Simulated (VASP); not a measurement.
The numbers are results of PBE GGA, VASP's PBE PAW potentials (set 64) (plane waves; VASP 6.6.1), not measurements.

VASP input:

INCAR:
```
# general
SYSTEM =Ga32As31Se
PREC   =Normal
ENCUT  =400
LREAL  =Auto
LASPH  =.TRUE.
ISYM   =0
NELECT =260.0

# electronic loop
EDIFF  =1E-5
NELM   =100
NELMIN =4
ALGO   =Fast
LMAXMIX=4

# smearing
ISMEAR =0
SIGMA  =0.05

# functional
GGA    =PE

# ions
IBRION =2
NSW    =60
ISIF   =2
EDIFFG =-0.03

# output
LWAVE  =.TRUE.
LCHARG =.FALSE.
```

File KPOINTS:
```
kpoints
0
gamma
 1 1 1
0 0 0
```

File POSCAR:
```
Ga32As31Se
1.0
 11.5222104216   0.0000000000   0.0000000000
  0.0000000000  11.5222104216   0.0000000000
  0.0000000000   0.0000000000  11.5222104216
Ga As Se
32 31 1
Direct
  0.5000000000   0.0000000000   0.0000000000
  0.7500000000   0.2500000000   0.0000000000
  0.7500000000   0.0000000000   0.2500000000
  0.0000000000   0.0000000000   0.0000000000
  0.2500000000   0.2500000000   0.0000000000
  0.5000000000   0.5000000000   0.0000000000
  0.7500000000   0.7500000000   0.0000000000
  0.2500000000   0.0000000000   0.2500000000
  0.4978500000   0.2461890000   0.2537800000
  0.7490360000   0.4989270000   0.2513410000
  0.5000000000   0.0000000000   0.5000000000
  0.7523860000   0.2483360000   0.5042320000
  0.7500000000   0.0000000000   0.7500000000
  0.0000000000   0.5000000000   0.0000000000
  0.2500000000   0.7500000000   0.0000000000
  0.0000000000   0.2500000000   0.2500000000
  0.2500000000   0.5000000000   0.2500000000
  0.5000000000   0.7500000000   0.2500000000
  0.0000000000   0.0000000000   0.5000000000
  0.2500000000   0.2500000000   0.5000000000
  0.4995300000   0.4975620000   0.5034130000
  0.7500000000   0.7500000000   0.5000000000
  0.2500000000   0.0000000000   0.7500000000
  0.5000000000   0.2500000000   0.7500000000
  0.7500000000   0.5000000000   0.7500000000
  0.0000000000   0.7500000000   0.2500000000
  0.0000000000   0.5000000000   0.5000000000
  0.2500000000   0.7500000000   0.5000000000
  0.0000000000   0.2500000000   0.7500000000
  0.2500000000   0.5000000000   0.7500000000
  0.5000000000   0.7500000000   0.7500000000
  0.0000000000   0.7500000000   0.7500000000
  0.6250000000   0.1250000000   0.1250000000
  0.8750000000   0.3750000000   0.1250000000
  0.8750000000   0.1250000000   0.3750000000
  0.1250000000   0.1250000000   0.1250000000
  0.3750000000   0.3750000000   0.1250000000
  0.6250000000   0.6250000000   0.1250000000
  0.8750000000   0.8750000000   0.1250000000
  0.3750000000   0.1250000000   0.3750000000
  0.8750000000   0.6250000000   0.3750000000
  0.6250000000   0.1250000000   0.6250000000
  0.8750000000   0.3750000000   0.6250000000
  0.8750000000   0.1250000000   0.8750000000
  0.1250000000   0.6250000000   0.1250000000
  0.3750000000   0.8750000000   0.1250000000
  0.1250000000   0.3750000000   0.3750000000
  0.3750000000   0.6250000000   0.3750000000
  0.6250000000   0.8750000000   0.3750000000
  0.1250000000   0.1250000000   0.6250000000
  0.3750000000   0.3750000000   0.6250000000
  0.6250000000   0.6250000000   0.6250000000
  0.8750000000   0.8750000000   0.6250000000
  0.3750000000   0.1250000000   0.8750000000
  0.6250000000   0.3750000000   0.8750000000
  0.8750000000   0.6250000000   0.8750000000
  0.1250000000   0.8750000000   0.3750000000
  0.1250000000   0.6250000000   0.6250000000
  0.3750000000   0.8750000000   0.6250000000
  0.1250000000   0.3750000000   0.8750000000
  0.3750000000   0.6250000000   0.8750000000
  0.6250000000   0.8750000000   0.8750000000
  0.1250000000   0.8750000000   0.8750000000
  0.6254130000   0.3791350000   0.3785160000
```

POTCAR, in this order: Ga As Se (PBE.64 set). Program: vasp_gam.

The resulting files:

**OUTCAR**
```
 ion  position               nearest neighbor table
   1  0.500  0.000  0.000-  33 2.49  46 2.49  54 2.49  62 2.49
   2  0.750  0.250  0.000-  33 2.49  34 2.49  44 2.49  55 2.49
   3  0.750  0.000  0.250-  33 2.49  35 2.49  39 2.49  49 2.49
   4  0.000  0.000  0.000-  36 2.49  39 2.49  44 2.49  63 2.49
   5  0.250  0.250  0.000-  36 2.49  37 2.49  54 2.49  60 2.49
   6  0.500  0.500  0.000-  37 2.49  38 2.49  55 2.49  61 2.49
   7  0.750  0.750  0.000-  38 2.49  39 2.49  56 2.49  62 2.49
   8  0.250  0.000  0.250-  36 2.49  40 2.49  46 2.49  57 2.49
   9  0.498  0.246  0.254-  40 2.43  33 2.51  37 2.53  64 2.56
  10  0.749  0.499  0.251-  64 2.47  41 2.50  34 2.50  38 2.50
  11  0.500  0.000  0.500-  40 2.49  42 2.49  49 2.49  59 2.49
  12  0.752  0.248  0.504-  43 2.46  42 2.47  35 2.50  64 2.55
  13  0.750  0.000  0.750-  42 2.49  44 2.49  53 2.49  62 2.49
  14  0.000  0.500  0.000-  34 2.49  45 2.49  56 2.49  60 2.49
  15  0.250  0.750  0.000-  45 2.49  46 2.49  61 2.49  63 2.49
  16  0.000  0.250  0.250-  34 2.49  35 2.49  36 2.49  47 2.49
  17  0.250  0.500  0.250-  37 2.49  45 2.49  47 2.49  48 2.49
  18  0.500  0.750  0.250-  38 2.49  46 2.49  48 2.49  49 2.49
  19  0.000  0.000  0.500-  35 2.49  50 2.49  53 2.49  57 2.49
  20  0.250  0.250  0.500-  40 2.49  47 2.49  50 2.49  51 2.49
  21  0.500  0.498  0.503-  51 2.45  64 2.46  52 2.49  48 2.53
  22  0.750  0.750  0.500-  41 2.49  49 2.49  52 2.49  53 2.49
  23  0.250  0.000  0.750-  50 2.49  54 2.49  59 2.49  63 2.49
  24  0.500  0.250  0.750-  42 2.49  51 2.49  54 2.49  55 2.49
  25  0.750  0.500  0.750-  43 2.49  52 2.49  55 2.49  56 2.49
  26  0.000  0.750  0.250-  39 2.49  41 2.49  45 2.49  57 2.49
  27  0.000  0.500  0.500-  41 2.49  43 2.49  47 2.49  58 2.49
  28  0.250  0.750  0.500-  48 2.49  57 2.49  58 2.49  59 2.49
  29  0.000  0.250  0.750-  43 2.49  44 2.49  50 2.49  60 2.49
  30  0.250  0.500  0.750-  51 2.49  58 2.49  60 2.49  61 2.49
  31  0.500  0.750  0.750-  52 2.49  59 2.49  61 2.49  62 2.49
  32  0.000  0.750  0.750-  53 2.49  56 2.49  58 2.49  63 2.49
  33  0.625  0.125  0.125-   1 2.49   2 2.49   3 2.49   9 2.51
  34  0.875  0.375  0.125-   2 2.49  14 2.49  16 2.49  10 2.50
  35  0.875  0.125  0.375-   3 2.49  16 2.49  19 2.49  12 2.50
  36  0.125  0.125  0.125-   4 2.49   5 2.49   8 2.49  16 2.49
  37  0.375  0.375  0.125-   5 2.49   6 2.49  17 2.49   9 2.53
  38  0.625  0.625  0.125-   6 2.49   7 2.49  18 2.49  10 2.50
  39  0.875  0.875  0.125-   3 2.49   4 2.49   7 2.49  26 2.49
  40  0.375  0.125  0.375-   9 2.43   8 2.49  11 2.49  20 2.49
  41  0.875  0.625  0.375-  22 2.49  26 2.49  27 2.49  10 2.50
  42  0.625  0.125  0.625-  12 2.47  11 2.49  13 2.49  24 2.49
  43  0.875  0.375  0.625-  12 2.46  25 2.49  27 2.49  29 2.49
  44  0.875  0.125  0.875-   2 2.49   4 2.49  13 2.49  29 2.49
  45  0.125  0.625  0.125-  14 2.49  15 2.49  17 2.49  26 2.49
  46  0.375  0.875  0.125-   1 2.49   8 2.49  15 2.49  18 2.49
  47  0.125  0.375  0.375-  16 2.49  17 2.49  20 2.49  27 2.49
  48  0.375  0.625  0.375-  17 2.49  18 2.49  28 2.49  21 2.53
  49  0.625  0.875  0.375-   3 2.49  11 2.49  18 2.49  22 2.49
  50  0.125  0.125  0.625-  19 2.49  20 2.49  23 2.49  29 2.49
  51  0.375  0.375  0.625-  21 2.45  20 2.49  24 2.49  30 2.49
  52  0.625  0.625  0.625-  21 2.49  22 2.49  25 2.49  31 2.49
  53  0.875  0.875  0.625-  13 2.49  19 2.49  22 2.49  32 2.49
  54  0.375  0.125  0.875-   1 2.49   5 2.49  23 2.49  24 2.49
  55  0.625  0.375  0.875-   2 2.49   6 2.49  24 2.49  25 2.49
  56  0.875  0.625  0.875-   7 2.49  14 2.49  25 2.49  32 2.49
  57  0.125  0.875  0.375-   8 2.49  19 2.49  26 2.49  28 2.49
  58  0.125  0.625  0.625-  27 2.49  28 2.49  30 2.49  32 2.49
  59  0.375  0.875  0.625-  11 2.49  23 2.49  28 2.49  31 2.49
  60  0.125  0.375  0.875-   5 2.49  14 2.49  29 2.49  30 2.49
  61  0.375  0.625  0.875-   6 2.49  15 2.49  30 2.49  31 2.49
  62  0.625  0.875  0.875-   1 2.49   7 2.49  13 2.49  31 2.49
  63  0.125  0.875  0.875-   4 2.49  15 2.49  23 2.49  32 2.49
  64  0.625  0.379  0.379-  21 2.46  10 2.47  12 2.55   9 2.56
 Subroutine IBZKPT returns following result:
 Found      1 irreducible k-points:

 Following reciprocal coordinates:
            Coordinates               Weight
  0.000000  0.000000  0.000000      1.000000
   k-points           NKPTS =      1   k-points in BZ     NKDIM =      1   number of bands    NBANDS=    164
   number of dos      NEDOS =    301   number of ions     NIONS =     64
   total plane-waves  NPLWV = 175616
   dimension x,y,z NGX =    56 NGY =   56 NGZ =   56
...
```

**OSZICAR**
```
       N       E                     dE             d eps       ncg     rms          rms(c)
DAV:   1     0.157641645282E+04    0.15764E+04   -0.94215E+04   328   0.112E+03
DAV:   2    -0.590152695477E+02   -0.16354E+04   -0.15524E+04   420   0.201E+02
DAV:   3    -0.250308216655E+03   -0.19129E+03   -0.18660E+03   400   0.723E+01
DAV:   4    -0.256665746938E+03   -0.63575E+01   -0.62966E+01   384   0.135E+01
DAV:   5    -0.256783633725E+03   -0.11789E+00   -0.11717E+00   376   0.190E+00    0.216E+01
RMM:   6    -0.250689590729E+03    0.60940E+01   -0.86668E+00   328   0.400E+00    0.127E+01
RMM:   7    -0.249911671180E+03    0.77792E+00   -0.12641E+01   328   0.471E+00    0.298E+00
RMM:   8    -0.249804687562E+03    0.10698E+00   -0.21979E+00   328   0.252E+00    0.102E+00
RMM:   9    -0.249744238041E+03    0.60450E-01   -0.24085E-01   336   0.818E-01    0.301E-01
RMM:  10    -0.249749742361E+03   -0.55043E-02   -0.44169E-02   335   0.318E-01    0.313E-01
RMM:  11    -0.249754167968E+03   -0.44256E-02   -0.40344E-02   328   0.296E-01    0.267E-01
RMM:  12    -0.249750537500E+03    0.36305E-02   -0.38918E-03   328   0.119E-01    0.120E-01
RMM:  13    -0.249750094280E+03    0.44322E-03   -0.55210E-03   328   0.982E-02    0.275E-02
RMM:  14    -0.249750155043E+03   -0.60763E-04   -0.77257E-04   345   0.459E-02    0.304E-02
RMM:  15    -0.249750121803E+03    0.33240E-04   -0.71576E-05   276   0.152E-02    0.230E-02
RMM:  16    -0.249750103034E+03    0.18769E-04   -0.19838E-05   206   0.705E-03    0.155E-02
RMM:  17    -0.249750087191E+03    0.15843E-04   -0.73043E-05   294   0.108E-02    0.209E-03
RMM:  18    -0.249750088405E+03   -0.12144E-05   -0.83292E-06   194   0.501E-03
   1 F= -.24975009E+03 E0= -.24973071E+03  d E =-.249750E+03
       N       E                     dE             d eps       ncg     rms          rms(c)
DAV:   1    -0.249874223595E+03   -0.12414E+00   -0.22135E+00   352   0.251E+00    0.692E-01
RMM:   2    -0.249885345280E+03   -0.11122E-01   -0.19407E-01   331   0.677E-01    0.282E-01
RMM:   3    -0.249887033863E+03   -0.16886E-02   -0.25725E-02   339   0.265E-01    0.255E-01
RMM:   4    -0.249886984415E+03    0.49447E-04   -0.39000E-03   336   0.104E-01    0.610E-02
RMM:   5    -0.249887091336E+03   -0.10692E-03   -0.10353E-03   359   0.485E-02    0.232E-02
RMM:   6    -0.249887095362E+03   -0.40259E-05   -0.19637E-04   319   0.219E-02    0.828E-03
RMM:   7    -0.249887098974E+03   -0.36128E-05   -0.39183E-05   236   0.105E-02
   2 F= -.24988710E+03 E0= -.24986968E+03  d E =-.137011E+00
       N       E                     dE             d eps       ncg     rms          rms(c)
DAV:   1    -0.249907180550E+03   -0.20085E-01   -0.10272E+00   360   0.171E+00    0.462E-01
RMM:   2    -0.249911989601E+03   -0.48091E-02   -0.87733E-02   330   0.462E-01    0.180E-01
RMM:   3    -0.249912757910E+03   -0.76831E-03   -0.12039E-02   337   0.182E-01    0.169E-01
RMM:   4    -0.249912759380E+03   -0.14703E-05   -0.18712E-03   343   0.705E-02    0.489E-02
RMM:   5    -0.249912799782E+03   -0.40402E-04   -0.42046E-04   346   0.325E-02    0.150E-02
RMM:   6    -0.249912805799E+03   -0.60173E-05   -0.10263E-04   282   0.149E-02    0.597E-03
RMM:   7    -0.249912807725E+03   -0.19259E-05   -0.18541E-05   207   0.705E-03
   3 F= -.24991281E+03 E0= -.24989608E+03  d E =-.162719E+00
       N       E                     dE             d eps       ncg     rms          rms(c)
DAV:   1    -0.249928014565E+03   -0.15209E-01   -0.52591E-01   336   0.132E+00    0.276E-01
RMM:   2    -0.249930759336E+03   -0.27448E-02   -0.38668E-02   328   0.342E-01    0.907E-02
RMM:   3    -0.249931258290E+03   -0.49895E-03   -0.59978E-03   341   0.137E-01    0.691E-02
RMM:   4    -0.249931238896E+03    0.19395E-04   -0.84070E-04   332   0.537E-02    0.221E-02
RMM:   5    -0.249931258614E+03   -0.19718E-04   -0.21550E-04   351   0.254E-02    0.116E-02
RMM:   6    -0.249931259008E+03   -0.39432E-06   -0.45449E-05   238   0.112E-02
   4 F= -.24993126E+03 E0= -.24991522E+03  d E =-.184513E-01
       N       E                     dE             d eps       ncg     rms          rms(c)
DAV:   1    -0.249933398913E+03   -0.21403E-02   -0.20106E-01   344   0.815E-01    0.171E-01
RMM:   2    -0.249934463905E+03   -0.10650E-02   -0.14910E-02   328   0.212E-01    0.565E-02
RMM:   3    -0.249934660067E+03   -0.19616E-03   -0.23164E-03   340   0.853E-02    0.426E-02
RMM:   4    -0.249934655388E+03    0.46798E-05   -0.32915E-04   332   0.336E-02    0.134E-02
RMM:   5    -0.249934663446E+03   -0.80582E-05   -0.84450E-05   302   0.158E-02
   5 F= -.24993466E+03 E0= -.24991897E+03  d E =-.218557E-01
       N       E                     dE             d eps       ncg     rms          rms(c)
DAV:   1    -0.249937236061E+03   -0.25807E-02   -0.84545E-02   344   0.527E-01    0.114E-01
RMM:   2    -0.249937698906E+03   -0.46284E-03   -0.59977E-03   328   0.136E-01    0.386E-02
RMM:   3    -0.249937782016E+03   -0.83110E-04   -0.91922E-04   348   0.553E-02    0.290E-02
RMM:   4    -0.249937779797E+03    0.22196E-05   -0.11066E-04   328   0.208E-02    0.115E-02
RMM:   5    -0.249937782080E+03   -0.22836E-05   -0.29505E-05   225   0.101E-02
   6 F= -.24993778E+03 E0= -.24992183E+03  d E =-.311863E-02
       N       E                     dE             d eps       ncg     rms          rms(c)
DAV:   1    -0.249938281111E+03   -0.50131E-03   -0.10550E-01   336   0.589E-01    0.127E-01
RMM:   2    -0.249938860616E+03   -0.57951E-03   -0.74744E-03   328   0.152E-01    0.427E-02
RMM:   3    -0.249938965587E+03   -0.10497E-03   -0.11505E-03   349   0.617E-02    0.323E-02
RMM:   4    -0.249938962879E+03    0.27081E-05   -0.13742E-04   332   0.231E-02    0.128E-02
RMM:   5    -0.249938965816E+03   -0.29374E-05   -0.36672E-05   238   0.113E-02
   7 F= -.24993897E+03 E0= -.24992274E+03  d E =-.430237E-02
       N       E                     dE             d eps       ncg     rms          rms(c)
DAV:   1    -0.249939955864E+03   -0.99299E-03   -0.78630E-02   344   0.490E-01    0.108E-01
RMM:   2    -0.249940352698E+03   -0.39683E-03   -0.50369E-03   328   0.120E-01    0.309E-02
RMM:   3    -0.249940420092E+03   -0.67394E-04   -0.73991E-04   347   0.488E-02    0.270E-02
RMM:   4    -0.249940417133E+03    0.29593E-05   -0.81036E-05   303   0.176E-02
   8 F= -.24994042E+03 E0= -.24992396E+03  d E =-.145132E-02
```

### OUTCAR
```
------------------------ aborting loop because EDIFF is reached ----------------------------------------
  FORCE on cell =-STRESS in cart. coord.  units (eV):
  Direction    XX          YY          ZZ          XY          YZ          ZX
  --------------------------------------------------------------------------------------
  Total       45.4261928     45.4253127     45.4088032      0.3474676     -0.0420758     -0.1283438
  in kB       47.5783652     47.5774434     47.5601517      0.3639297     -0.0440692     -0.1344244
  external PRESSURE =      47.5719868 kB  Pullay stress =       0.0000000 kB
  volume of cell :     1529.70
      direct lattice vectors                 reciprocal lattice vectors
    11.522210422  0.000000000  0.000000000     0.086788903  0.000000000  0.000000000
     0.000000000 11.522210422  0.000000000     0.000000000  0.086788903  0.000000000
     0.000000000  0.000000000 11.522210422     0.000000000  0.000000000  0.086788903
  FREE ENERGIE OF THE ION-ELECTRON SYSTEM (eV)
  ---------------------------------------------------
  free  energy   TOTEN  =      -249.9404171326 eV

  energy  without entropy=     -249.9074975974  energy(sigma->0) =     -249.92395737

 reached required accuracy - stopping structural energy minimisation
```
(Selected blocks of OUTCAR.)

File CONTCAR:
```
Ga32As31Se
   1.00000000000000
    11.5222104216000005    0.0000000000000000    0.0000000000000000
     0.0000000000000000   11.5222104216000005    0.0000000000000000
     0.0000000000000000    0.0000000000000000   11.5222104216000005
  Ga              As              Se
    32    31     1
Direct
     0.4997077953484504    0.9998319803292524    0.0002495184886406
     0.7495456818227894    0.2502388813249782    0.9993584367878728
     0.7496586194701125    0.9989984228639034    0.2503450477363285
     0.0001270755110038    0.9997995445037803    0.9999089828834681
     0.2500860925069328    0.2497771625012307    0.0003099956537468
     0.5001889453143352    0.4994134685350507    0.9994642490042627
     0.7503117389627834    0.7500796326391962    0.0001150140071699
     0.2495819478162603    0.9995169065664751    0.2496166439445546
     0.4951105841016337    0.2448954133395536    0.2458434274679787
     0.7547195276296357    0.5046973304300966    0.2454635240491886
     0.5003210898789436    0.9986941691337985    0.5000688553803583
     0.7553074453319980    0.2448299743437008    0.5055872322409749
     0.7503830610993795    0.9995043609414233    0.7505873289076331
     0.0000911455040906    0.5003101843453668    0.0001494609148330
     0.2498181398616113    0.7500983456184278    0.9999114607402617
     0.0009452636247522    0.2502634176947176    0.2504333265531700
     0.2492384897174227    0.4996006142908035    0.2503322678520449
     0.5002691198884034    0.7507312429102909    0.2505742031299263
     0.0001597697999495    0.9996202186680746    0.5003879692236964
     0.2487376271702386    0.2501635659075772    0.4999234852969937
     0.4947010374914361    0.5049593408820510    0.5057687365610989
     0.7497279176123648    0.7510156147416227    0.4997259222807922
     0.2498417468194188    0.9997519684778809    0.7502796870075611
     0.5003023627112176    0.2500150306925580    0.7513957436961924
     0.7497462638871770    0.4997738914580058    0.7513461029947849
     0.0001965511821205    0.7501091198593226    0.2497518938034113
     0.0011196331957143    0.4997919602112721    0.4997532672872678
     0.2498978106816905    0.7500565905846063    0.5003158351713904
     0.0003930402645288    0.2496263114160648    0.7507896649981984
     0.2494544998687234    0.5004494194466454    0.7507093101918659
     0.4996436589324776    0.7502597900071236    0.7507229318596437
     0.0001772912015706    0.7501745724068920    0.7502321862324729
     0.6253750155594110    0.1247186231834028    0.1249220920949543
     0.8753109861542950    0.3744399455201084    0.1247402458342192
     0.8754414283929893    0.1245294362442903    0.3745854887926843
     0.1251829653767131    0.1250394911051932    0.1250141396382755
     0.3748459415000740    0.3752624988633132    0.1250344889231101
     0.6244497851211097    0.6252801867841354    0.1247411926074450
     0.8750262585777540    0.8747706236096390    0.1250682175251460
     0.3743787547045518    0.1242657617527645    0.3757811267537867
     0.8754089622286984    0.6254021170048147    0.3755359039086384
     0.6245499685286354    0.1243860557473980    0.6256970302614263
     0.8756711897950871    0.3755717112830448    0.6257277575592699
     0.8749068763596560    0.1249814265327846    0.8749870151986719
     0.1248289853993335    0.6249221761157180    0.1251028456553848
     0.3750792092744666    0.8750711671936995    0.1250994874141803
     0.1250104507863248    0.3750437846450178    0.3749453413073553
     0.3746255229836554    0.6252535452278460    0.3746918779072728
     0.6250136258718680    0.8749181270563956    0.3750022121018909
     0.1246221487632179    0.1248198099838570    0.6251959509926176
     0.3742713418944643    0.3742998886812688    0.6258983547675663
     0.6255158785161014    0.6255672629129700    0.6257011823518507
     0.8749900481086084    0.8751948189441282    0.6250361643726933
     0.3749139239196169    0.1248700440779736    0.8755109772900980
     0.6249681981595099    0.3749731707159649    0.8752730326115882
     0.8751097762336781    0.6250673260850718    0.8754396285094470
     0.1249779091734839    0.8748903343806944    0.3751544804312638
     0.1252784564729622    0.6250822457432175    0.6250426210912439
     0.3749018182290598    0.8745871027641396    0.6251907495820436
     0.1250500462928223    0.3749713404592548    0.8754482663149942
     0.3750441971886665    0.6248887572759338    0.8750187919121107
     0.6249869437545069    0.8750118368253521    0.8753576363058444
     0.1249982137203383    0.8750027357969188    0.8750448799429408
     0.6249691987491729    0.3750172004119511    0.3758711076922001
```

The cell is charged, with a uniform compensating background, which makes the printed pressure and total energy unusable without corrections. The supercell is sampled at Γ alone, which is coarse: total energies, pressure and levels can be off, energies of defects by several tenths of an eV.

The cell is a supercell with a defect, built from GaAs (zinc blende): Se_As, charge -3. Se on an As site is a donor, so the added electrons go into the conduction band of the host: this is not a localised charge state of the defect, and the relaxed structure is that of a cell with electrons in the conduction band. The run is not spin-polarised, so no state with unpaired spins was tried.
